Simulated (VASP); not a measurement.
HfOs, 2 atoms in the cell. Symmetry: Pm-3m, No. 221, cubic system. The conventional cell has a = 3.260 Å, b = 3.260 Å, c = 3.260 Å, α = 90.00°, β = 90.00°, γ = 90.00°. Hf (site symmetry m-3m) has 8 Os at 2.82 Å as nearest neighbours. Around Os (site symmetry m-3m) lie 8 Hf at 2.82 Å. The cell comes from a database or a generator and needn't be the stable form of this composition.

- Program: VASP 6.6.1
- Task: single point
- Functional: PBE
- Potentials or basis: VASP PAW PBE potentials, release 64 (Hf_pv, Os)
- Cutoff: 520 eV
- k mesh: 10 × 10 × 10
- Occupations: gaussian, width 0.05 eV
- Spin: no spin polarisation
- Dipole correction: no
- Further INCAR settings: ALGO = Fast; EDIFF = 1e-06; NBANDS = 16

Potentials or basis: VASP PAW PBE potentials, release 64 (Hf_pv, Os).

The run is started by

```bash
$ cat potpaw_PBE.64/Hf_pv/POTCAR potpaw_PBE.64/Os/POTCAR > POTCAR
$ mpirun -np 1 vasp_std > vasp.out
```

Hardware: 1 thread of Intel(R) Xeon(R) Platinum 8488C (Sapphire Rapids) (shared host).

Problem. Estimate the wall time of this run.

Solution. Wall time 24 s on 1 thread of Intel(R) Xeon(R) Platinum 8488C (Sapphire Rapids), with other jobs on the host, peak memory 0.16 GiB. Counts: scf iterations 15, k points 56.
